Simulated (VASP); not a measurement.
## SbAs2N: structure and properties in VASP

Wanted: the relaxed cell of SbAs2N and its properties. The steps: rough relaxation of the start cell, relaxing cell and atoms (LDA), single point with fields (LDA), band structure (LDA), total and projected DOS (LDA), band structure (r2SCAN) and core-level energies (LDA). The cell is invented: it takes the structure of a Materials Project entry for SbAs (space group 160 there), with some of its atoms replaced by other elements, volume scaled by an estimate. It may not be a known or stable phase.

Calculated with VASP 6.6.1; LDA; plane waves and PAW (Sb, As, N), in the first sound run; inputs show where later runs differ.

### 1. The starting structure

Before any relaxation, the start is as follows. The structure is monoclinic, space group Pm (No. 6). Conventional cell: a = 4.102 Å, b = 3.794 Å, c = 5.588 Å, α = 90.00°, β = 96.10°, γ = 90.00°. Nearest to Sb lie 6 As at 2.55 to 3.08 Å. Nearest to As lie 4 Sb at 2.55 to 3.08 Å and 2 N at 2.55 to 3.08 Å. Nearest to As lie 4 N at 2.55 to 3.08 Å and 2 Sb at 2.55 to 3.08 Å. N has 3 As at 2.55 Å nearest. It derives from SbAs. it takes the structure of a Materials Project entry for SbAs (space group 160 there), with some of its atoms replaced by other elements, volume scaled by an estimate. Farther neighbours and most contacts between anions are not listed.

Structure file:

```xyz
4
Lattice="4.1023 0.0000 0.0000 0.0000 3.7941 0.0000 -0.5933 0.0000 5.5563" Properties=species:S:1:pos:R:3 pbc="T T T"
Sb    1.4223    0.0000    4.2833
As   -0.2611    1.8970    4.0511
As    2.0867    0.0000    1.2729
N     3.7701    1.8970    1.5052
```

### 2. Rough relaxation of the start cell

The start is only an estimate, so a cheap relaxation brings it near a minimum before any careful run. LDA, the lowest rung, knows the local density alone.

File INCAR:

```
SYSTEM = SbAs2N
PREC = Normal
ENCUT = 520
EDIFF = 1E-05
NELM = 60
ISMEAR = -1
SIGMA = 0.05
LREAL = .FALSE.
ALGO = Fast
GGA = CA
NBANDS = 16
LORBIT = 11
LWAVE = .FALSE.
LCHARG = .FALSE.
KPAR = 2
IBRION = 2
NSW = 40
ISIF = 3
EDIFFG = -0.04
```

File POSCAR:

```
SbAs2N
1.0
    4.1023360000      0.0000000000      0.0000000000
    0.0000000000      3.7940930000      0.0000000000
   -0.5933240000      0.0000000000      5.5562820000
Sb As N
1 2 1
Direct
    0.4581968200      0.0000000000      0.7709015900
    0.0417991800      0.5000000000      0.7291004100
    0.5417991800      0.0000000000      0.2291004100
    0.9581968200      0.5000000000      0.2709015900
```

File KPOINTS:

```
Automatic mesh
0
Gamma
4 4 3
0 0 0
```

PAW data sets: Sb, As and N (LDA family, release 64).

Launch:

```bash
> mpirun -np 2 vasp_std
```

The program printed:

```text
[banner, memory and clock lines left out]
running    2 mpi-ranks, on    1 nodes
[...]
LDA part: xc-table for (Slater(with rela. corr.)+CA(PZ))
 , standard interpolation
 POSCAR, INCAR and KPOINTS ok, starting setup
[...]
entering main loop
       N       E                     dE             d eps       ncg     rms          rms(c)
DAV:   1     0.899788073671E+02    0.89979E+02   -0.80414E+03   672   0.104E+03
DAV:   2    -0.140878085478E+02   -0.10407E+03   -0.10066E+03   952   0.173E+02
DAV:   3    -0.214583049447E+02   -0.73705E+01   -0.72909E+01   800   0.542E+01
DAV:   4    -0.215345549930E+02   -0.76250E-01   -0.76175E-01   872   0.625E+00
[...]
RMM:  11    -0.202663594927E+02    0.11465E-03   -0.78621E-04   672   0.186E-01    0.324E-02
RMM:  12    -0.202663465148E+02    0.12978E-04   -0.89750E-05   662   0.633E-02    0.125E-02
RMM:  13    -0.202663481058E+02   -0.15911E-05   -0.24335E-05   504   0.295E-02
   1 F= -.20266348E+02 E0= -.20262097E+02  d E =-.202663E+02
[... from here on, the cycles between the ionic steps are left out ...]
   2 F= -.21220131E+02 E0= -.21215387E+02  d E =-.953783E+00
   4 F= -.21830839E+02 E0= -.21824369E+02  d E =-.428538E+00
   7 F= -.22395575E+02 E0= -.22389675E+02  d E =-.440807E+00
  10 F= -.22554278E+02 E0= -.22548251E+02  d E =-.127609E+00
  13 F= -.22593619E+02 E0= -.22587670E+02  d E =-.101475E-01
  16 F= -.22619516E+02 E0= -.22613280E+02  d E =-.209457E-01
  19 F= -.22623624E+02 E0= -.22617426E+02  d E =-.253554E-02
  22 F= -.22632609E+02 E0= -.22626062E+02  d E =-.115203E-01
  25 F= -.22655319E+02 E0= -.22648490E+02  d E =-.167515E-01
  28 F= -.22672295E+02 E0= -.22665703E+02  d E =-.337270E-01
  31 F= -.22688158E+02 E0= -.22681152E+02  d E =-.273245E-02
  34 F= -.22693955E+02 E0= -.22686905E+02  d E =-.852938E-02
  37 F= -.22700268E+02 E0= -.22693299E+02  d E =-.631315E-02
  39 F= -.22705696E+02 E0= -.22698563E+02  d E =-.160767E-02
  40 F= -.22709734E+02 E0= -.22702634E+02  d E =-.564521E-02
[...]
opt :   0.7519  next Energy=   -22.714100 (dE=-0.100E-01)
```

It took 56 s on 2 MPI ranks of Intel Xeon 6975P-C (Granite Rapids), shared host; peak memory 0.32 GiB.

Lines that name or quote the potential files are left out of all logs, and their timing lines are given in words.

Parts of OUTCAR (step 2):

```text
 k-point     1 :       0.0000    0.0000    0.0000
  band No.  band energies     occupation
    ...
      7       1.6711      2.00000
      8       3.4533      2.00000
      9       4.4269      2.00000
     10       5.0173      2.00000
     11       5.5251      1.98300
     12       9.4884      0.00000
     13       9.6386      0.00000
     14       9.7451      0.00000
     15      11.0086      0.00000
     16      12.1115      0.00000

  Total        0.1131663      0.5828245      0.5811357      0.0000000      0.0000000      0.0427316
  in kB        2.2487905     11.5816310     11.5480722      0.0000000      0.0000000      0.8491428
  external PRESSURE =       8.4594979 kB  Pullay stress =       0.0000000 kB

 POSITION                                       TOTAL-FORCE (eV/Angst)
 -----------------------------------------------------------------------------------
      1.32251      0.00000      3.79245         0.014359      0.000000     -0.081803
     -0.71078      1.75355      3.70335         0.104191      0.000000      0.106619
      2.11412      0.00000      0.95294        -0.169619      0.000000      0.020717
      3.01998      1.75355      1.29828         0.051069      0.000000     -0.045533
 -----------------------------------------------------------------------------------
    total drift:                               -0.001184     -0.000000      0.000068

  FREE ENERGIE OF THE ION-ELECTRON SYSTEM (eV)
  ---------------------------------------------------
  free  energy   TOTEN  =       -22.7097336660 eV

  energy  without entropy=      -22.6955347761  energy(sigma->0) =      -22.70263422

[... 19 further parts left out ...]
[key lines of the parts left out:]
E-fermi :   5.7631
```

The relaxation used up its NSW steps before forces and stress met EDIFFG.

The next step goes on from the cell that it reached.

### 3. Relaxing cell and atoms (LDA)

Properties are meant for the cell that this level of theory prefers, so cell and atoms are relaxed first (ISIF = 3) until forces and stress are small; EDIFFG sets the threshold.

File INCAR:

```
SYSTEM = SbAs2N
PREC = Accurate
ENCUT = 520
EDIFF = 1E-06
NELM = 100
ISMEAR = -1
SIGMA = 0.05
LREAL = .FALSE.
ALGO = Normal
GGA = CA
NBANDS = 16
LORBIT = 11
LWAVE = .FALSE.
LCHARG = .FALSE.
KPAR = 2
IBRION = 2
NSW = 60
ISIF = 3
EDIFFG = -0.01
```

File POSCAR:

```
SbAs2N
1.0
    4.3343076493      0.0000000000     -0.6495982218
    0.0000000000      3.5071096480      0.0000000000
   -1.4613725850      0.0000000000      5.5230954682
Sb As N
1 2 1
Direct
    0.5588013981      0.0000000000      0.7523771709
    0.0646491091      0.5000000000      0.6781237361
    0.5684810826      0.0000000000      0.2393998198
    0.8080604101      0.5000000000      0.3301032732
```

File KPOINTS:

```
Automatic mesh
0
Gamma
7 8 5
0 0 0
```

Launch:

```bash
> mpirun -np 2 vasp_std
```

The program printed:

```text
[... set-up lines as in an earlier step ...]
 entering main loop
       N       E                     dE             d eps       ncg     rms          rms(c)
DAV:   1     0.958379346471E+02    0.95838E+02   -0.81519E+03  2880   0.105E+03
DAV:   2    -0.163427887655E+02   -0.11218E+03   -0.10836E+03  3952   0.188E+02
DAV:   3    -0.244301081558E+02   -0.80873E+01   -0.80134E+01  3888   0.586E+01
DAV:   4    -0.245188475002E+02   -0.88739E-01   -0.88679E-01  3384   0.677E+00
DAV:   5    -0.245200128205E+02   -0.11653E-02   -0.11652E-02  3944   0.770E-01    0.954E+00
DAV:   6    -0.229094030987E+02    0.16106E+01   -0.94179E+00  3432   0.255E+01    0.493E+00
DAV:   7    -0.227144395866E+02    0.19496E+00   -0.19469E+00  3296   0.863E+00    0.287E+00
DAV:   8    -0.227021411662E+02    0.12298E-01   -0.35151E-01  3496   0.380E+00    0.916E-01
DAV:   9    -0.226897798507E+02    0.12361E-01   -0.45238E-02  4256   0.150E+00    0.155E-01
DAV:  10    -0.226901037865E+02   -0.32394E-03   -0.60226E-03  3272   0.522E-01    0.789E-02
DAV:  11    -0.226901131852E+02   -0.93986E-05   -0.34804E-04  3864   0.124E-01    0.315E-02
DAV:  12    -0.226901119078E+02    0.12774E-05   -0.40949E-05  3688   0.424E-02    0.138E-02
DAV:  13    -0.226901118654E+02    0.42372E-07   -0.69143E-06  3448   0.186E-02
   1 F= -.22690112E+02 E0= -.22686782E+02  d E =-.226901E+02
 curvature:   0.00 expect dE= 0.000E+00 dE for cont linesearch  0.000E+00
 trial: gam= 0.00000 g(F)=  0.688E-02 g(S)=  0.111E-01 ort = 0.000E+00 (trialstep = 0.100E+01)
 search vector abs. value=  0.180E-01
 bond charge predicted
       N       E                     dE             d eps       ncg     rms          rms(c)
DAV:   1    -0.227096031323E+02   -0.19491E-01   -0.69293E-01  3616   0.553E+00    0.631E-01
DAV:   2    -0.227012091814E+02    0.83940E-02   -0.46673E-02  3552   0.144E+00    0.305E-01
DAV:   3    -0.226989373373E+02    0.22718E-02   -0.63229E-03  4000   0.540E-01    0.179E-01
DAV:   4    -0.226980345174E+02    0.90282E-03   -0.24697E-03  3808   0.265E-01    0.463E-02
DAV:   5    -0.226979883840E+02    0.46133E-04   -0.16969E-04  3864   0.840E-02    0.243E-02
DAV:   6    -0.226979835496E+02    0.48344E-05   -0.17363E-05  3824   0.291E-02    0.120E-02
DAV:   7    -0.226979825174E+02    0.10322E-05   -0.28632E-06  2384   0.116E-02    0.349E-03
DAV:   8    -0.226979825423E+02   -0.24869E-07   -0.40646E-07  1560   0.438E-03
   2 F= -.22697983E+02 E0= -.22694618E+02  d E =-.787068E-02
[... from here on, the cycles between the ionic steps are left out ...]
   3 F= -.22698078E+02 E0= -.22694721E+02  d E =-.796587E-02
   4 F= -.22704189E+02 E0= -.22700940E+02  d E =-.611162E-02
   5 F= -.22704465E+02 E0= -.22701245E+02  d E =-.638699E-02
   6 F= -.22706521E+02 E0= -.22703355E+02  d E =-.205582E-02
   7 F= -.22706626E+02 E0= -.22703474E+02  d E =-.216127E-02
   8 F= -.22708546E+02 E0= -.22705418E+02  d E =-.192025E-02
   9 F= -.22711011E+02 E0= -.22707859E+02  d E =-.438517E-02
  10 F= -.22712859E+02 E0= -.22709726E+02  d E =-.184758E-02
  11 F= -.22713653E+02 E0= -.22710534E+02  d E =-.264228E-02
  12 F= -.22714975E+02 E0= -.22711901E+02  d E =-.132185E-02
  13 F= -.22715229E+02 E0= -.22712180E+02  d E =-.157544E-02
  14 F= -.22716479E+02 E0= -.22713449E+02  d E =-.125029E-02
  15 F= -.22718651E+02 E0= -.22715661E+02  d E =-.342169E-02
  16 F= -.22718854E+02 E0= -.22715878E+02  d E =-.362546E-02
  17 F= -.22719352E+02 E0= -.22716319E+02  d E =-.498153E-03
  18 F= -.22719355E+02 E0= -.22716326E+02  d E =-.500701E-03
  19 F= -.22719719E+02 E0= -.22716679E+02  d E =-.364409E-03
  20 F= -.22719817E+02 E0= -.22716766E+02  d E =-.461836E-03
  21 F= -.22720029E+02 E0= -.22717023E+02  d E =-.211951E-03
  22 F= -.22720029E+02 E0= -.22717025E+02  d E =-.212114E-03
  23 F= -.22720135E+02 E0= -.22717173E+02  d E =-.105950E-03
  24 F= -.22720174E+02 E0= -.22717259E+02  d E =-.144527E-03
  25 F= -.22720217E+02 E0= -.22717311E+02  d E =-.433672E-04
  26 F= -.22720256E+02 E0= -.22717370E+02  d E =-.827946E-04
  27 F= -.22720254E+02 E0= -.22717369E+02  d E =0.184581E-05
 trial-energy change:    0.000002  1 .order    0.000002   -0.000057    0.000061
 step:   0.5566(harm=  0.5566)  dis= 0.00064  next Energy=   -22.720270 (dE=-0.138E-04)
 bond charge predicted
       N       E                     dE             d eps       ncg     rms          rms(c)
DAV:   1    -0.227202664147E+02   -0.11386E-04   -0.20211E-03  2880   0.323E-01    0.152E-02
DAV:   2    -0.227202709383E+02   -0.45236E-05   -0.65943E-05  4224   0.508E-02    0.659E-03
DAV:   3    -0.227202702087E+02    0.72961E-06   -0.13691E-06  2208   0.889E-03
  28 F= -.22720270E+02 E0= -.22717384E+02  d E =-.139001E-04
 curvature:  -0.62 expect dE=-0.353E-05 dE for cont linesearch -0.844E-08
 trial: gam= 0.17614 g(F)=  0.164E-05 g(S)=  0.403E-05 ort =-0.123E-05 (trialstep = 0.103E+01)
 search vector abs. value=  0.867E-05
 reached required accuracy - stopping structural energy minimisation
```

Run time: 3.8 min. Hardware: 2 MPI ranks; peak memory 0.54 GiB.

From OUTCAR (step 3):

```text
  LATTYP: Found a simple monoclinic cell.
 ALAT       =     4.3827161268
 B/A-ratio  =     0.8002137365
 C/A-ratio  =     1.2908142489
 COS(beta)  =    -0.3745376793

The static configuration has the point symmetry C_1h.

 Found     90 irreducible k-points:

   k-points           NKPTS =     90   k-points in BZ     NKDIM =     90   number of bands    NBANDS=     16

   dimension x,y,z NGX =    36 NGY =   28 NGZ =   42
   dimension x,y,z NGXF=    72 NGYF=   56 NGZF=   84

   ENCUT  =  520.0 eV  38.22 Ry    6.18 a.u.   8.15  6.52 10.62*2*pi/ulx,y,z

   NELECT =      20.0000    total number of electrons

 E-fermi :   5.8923

 k-point     1 :       0.0000    0.0000    0.0000
  band No.  band energies     occupation
    ...
      7       1.9937      2.00000
      8       3.4588      2.00000
      9       4.8628      2.00000
     10       4.9029      2.00000
     11       5.5659      1.99708
     12       9.2573      0.00000
     13       9.7142      0.00000
     14       9.9313      0.00000
     15      10.8677      0.00000
     16      12.0864      0.00000

 k-point     2 :       0.1429    0.0000    0.0000
  band No.  band energies     occupation
    ...
      7       2.8148      2.00000
      8       3.5081      2.00000
      9       4.9529      2.00000
     10       5.0011      2.00000
     11       5.7097      1.94941
     12       9.0583      0.00000
     13       9.6173      0.00000
     14      10.0363      0.00000
     15      11.0201      0.00000
     16      11.5459      0.00000

  Total        0.0027763     -0.0063550     -0.0153877      0.0000000      0.0000000      0.0049435
  in kB        0.0556890     -0.1274727     -0.3086565      0.0000000      0.0000000      0.0991596
  external PRESSURE =      -0.1268134 kB  Pullay stress =       0.0000000 kB

  energy-cutoff  :      520.00
  volume of cell :       79.87
      direct lattice vectors                 reciprocal lattice vectors
     4.243289247  0.000000000 -0.799306967     0.249125374  0.000000000  0.071450671
     0.000000000  3.544643030  0.000000000     0.000000000  0.282115855  0.000000000
    -1.610058263  0.000000000  5.613752241     0.035471399  0.000000000  0.188307388

 POSITION                                       TOTAL-FORCE (eV/Angst)
 -----------------------------------------------------------------------------------
      1.25175      0.00000      3.84022         0.003628      0.000000      0.001142
     -0.71578      1.77232      3.71752        -0.003211      0.000000     -0.002574
      1.90901      0.00000      0.86438         0.000674      0.000000      0.000740
      2.82144      1.77232      1.20680        -0.001091      0.000000      0.000691
 -----------------------------------------------------------------------------------
    total drift:                                0.000146      0.000000      0.000124

  FREE ENERGIE OF THE ION-ELECTRON SYSTEM (eV)
  ---------------------------------------------------
  free  energy   TOTEN  =       -22.7202702087 eV

  energy  without entropy=      -22.7144974370  energy(sigma->0) =      -22.71738382

 reached required accuracy - stopping structural energy minimisation

 total charge
# of ion       s       p       d       tot
------------------------------------------
    1        1.222   1.169   0.057   2.448
    2        1.281   1.427   0.096   2.804
    3        1.317   1.247   0.083   2.647
    4        1.265   2.340   0.000   3.605
--------------------------------------------------
tot          5.084   6.183   0.237  11.504

[... 1 part as in an earlier step ...]

[... 7 further parts left out ...]
```

CONTCAR:

```
SbAs2N
   1.00000000000000
     4.2432892472996766    0.0000000000000000   -0.7993069669175371
     0.0000000000000000    3.5446430300374479    0.0000000000000000
    -1.6100582634094605    0.0000000000000000    5.6137522406239482
  Sb              As              N
     1     2     1
Direct
     0.5862297836741727    0.0000000000000000    0.7675427822057881
     0.0873000564284351    0.5000000000000000    0.6746475098105217
     0.5373421871833796    0.0000000000000000    0.2304842761838701
     0.7891199726140175    0.5000000000000000    0.3273294317998167
```

The k-mesh is coarse for a metal. The run keeps the 2 symmetry operations of its start, so it cannot find a distortion of lower symmetry.

Step by step (22 of 28):

| step | energy less that of the first step (eV) | largest force (eV/Å) | pressure (GPa) | volume (Å³) |
| --- | --- | --- | --- | --- |
| 1 | 0.0000 | 0.2872 | 0.84 | 80.63 |
| 2 | -0.0079 | 0.2264 | -0.73 | 81.87 |
| 4 | -0.0141 | 0.1219 | -0.17 | 81.58 |
| 5 | -0.0144 | 0.1912 | -0.06 | 81.54 |
| 6 | -0.0164 | 0.1297 | 0.07 | 81.40 |
| 7 | -0.0165 | 0.1393 | 0.11 | 81.36 |
| 9 | -0.0209 | 0.0943 | -0.07 | 81.44 |
| 10 | -0.0227 | 0.0611 | -0.19 | 81.34 |
| 11 | -0.0235 | 0.0997 | -0.32 | 81.24 |
| 13 | -0.0251 | 0.1188 | 0.23 | 80.56 |
| 14 | -0.0264 | 0.0995 | 0.24 | 80.40 |
| 15 | -0.0285 | 0.0606 | 0.25 | 79.90 |
| 16 | -0.0287 | 0.0486 | 0.26 | 79.69 |
| 18 | -0.0292 | 0.0503 | -0.13 | 79.98 |
| 19 | -0.0296 | 0.0485 | -0.04 | 79.96 |
| 20 | -0.0297 | 0.0720 | 0.02 | 79.95 |
| 22 | -0.0299 | 0.0363 | -0.01 | 79.97 |
| 23 | -0.0300 | 0.0188 | -0.01 | 79.96 |
| 24 | -0.0301 | 0.0211 | -0.02 | 79.96 |
| 25 | -0.0301 | 0.0158 | 0.00 | 79.93 |
| 27 | -0.0301 | 0.0232 | -0.05 | 79.89 |
| 28 | -0.0302 | 0.0041 | -0.01 | 79.87 |

| cell as run | before | after | change |
| --- | --- | --- | --- |
| a (Å) | 4.383 | 4.318 | -1.5 % |
| b (Å) | 3.507 | 3.545 | +1.1 % |
| c (Å) | 5.713 | 5.840 | +2.2 % |
| β (°) | 113.34 | 116.67 | +2.9 % |
| volume (Å³/atom) | 20.16 | 19.97 | -0.9 % |

The atoms that moved most (Å, as changes of fractional coordinates times the final cell):

| atom | dx | dy | dz | length |
| --- | --- | --- | --- | --- |
| As3 | -0.118 | 0.000 | -0.025 | 0.120 |
| Sb1 | 0.092 | 0.000 | 0.063 | 0.112 |
| As2 | 0.102 | 0.000 | -0.038 | 0.108 |
| N4 | -0.076 | 0.000 | 0.000 | 0.076 |

The relaxed structure:

```cif
data_structure
_symmetry_space_group_name_H-M 'P 1'
_symmetry_Int_Tables_number 1
_cell_length_a 4.3179
_cell_length_b 3.5446
_cell_length_c 5.8401
_cell_angle_alpha 90.000
_cell_angle_beta 116.671
_cell_angle_gamma 90.000
_cell_volume 79.87
loop_
_atom_site_label
_atom_site_type_symbol
_atom_site_fract_x
_atom_site_fract_y
_atom_site_fract_z
_atom_site_occupancy
Sb1 Sb 0.58623 0.00000 0.76754 1
As2 As 0.08730 0.50000 0.67465 1
As3 As 0.53734 0.00000 0.23048 1
N4 N 0.78912 0.50000 0.32733 1
```

Numbers from this step:

```yaml
electrons: 20
bands: 16
irreducible_k_points: 90
symmetry_operations: 2
free_energy_toten: -22.72 eV
energy_at_zero_smearing: -22.72 eV
fermi_energy: 5.892 eV
pressure: -0.01268 GPa
metallic: yes
scf_cycles_over_all_ionic_steps: 150
```

It ends with a largest force of 0.004 eV/Å and a pressure of -0.01 GPa.

(Continued in part 2 of 4.)

[Lines on the potential files, build, host, timing and source positions are cut from VASP's logs without a mark.]

[Logs are printed without paths, hosts, clocks, repeated set-up lines and the standing remarks that a program may print on its own settings, such as how far it seeks lower states.]

[Hosts, paths, dates, database ids (printed as entryN), source tags and the programs' standing remarks are cut or masked in the printed files.]

[A measured line is paired with the nearest computed mode of its activity, which favours agreement.]

[In band tables of VASP the shares of atoms and orbitals are scaled to a sum of 1 inside the atoms' spheres.]
